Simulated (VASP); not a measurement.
The cell holds one NaCl (rock salt) (110) slab, with vacuum along c, ions free to move until forces fall under 0.03 eV/Å, no reconstruction beyond this cell, dipole correction on. Ionisation potential and electron affinity count from the cell's own band edges, surface states included.

```xyz
12
Lattice="4.0195 0.0000 0.0000 0.0000 5.6844 0.0000 0.0000 0.0000 27.1767" Properties=species:S:1:pos:R:3 pbc="T T T"
Na     0.0000     0.0000     8.7392
Na     2.0097     2.8422    10.4450
Na     0.0000     0.0000    12.6248
Na     2.0097     2.8422    14.5519
Na     0.0000     0.0000    16.7317
Na     2.0097     2.8422    18.4375
Cl     2.0097     0.0000    10.5606
Cl     0.0000     2.8422     8.5375
Cl     2.0097     0.0000    14.6158
Cl     0.0000     2.8422    12.5608
Cl     2.0097     0.0000    18.6392
Cl     0.0000     2.8422    16.6160
```

The numbers are results of PBE GGA, VASP's PBE PAW potentials (set 64) (plane waves; VASP), not measurements. Numerical set-up: 400 eV cut-off, 5×4×1 Γ-centred mesh, Gaussian smearing of 0.050 eV, potentials Na_pv Cl.

Slab and bulk use different k-meshes, so the surface energy is good to a few per cent at best.

Question: Predict its surface energy, ionisation potential, electron affinity, band gap (on the k-mesh).

Answer: 
```json
{
  "surface_energy": "20 meV/Å^2",
  "ionisation_potential": "6.26 eV",
  "electron_affinity": "1.98 eV",
  "band gap (on the k-mesh)": "4.29 eV"
}
```

The cell is a thin slab with vacuum, built from NaCl (rock salt): (110) face.
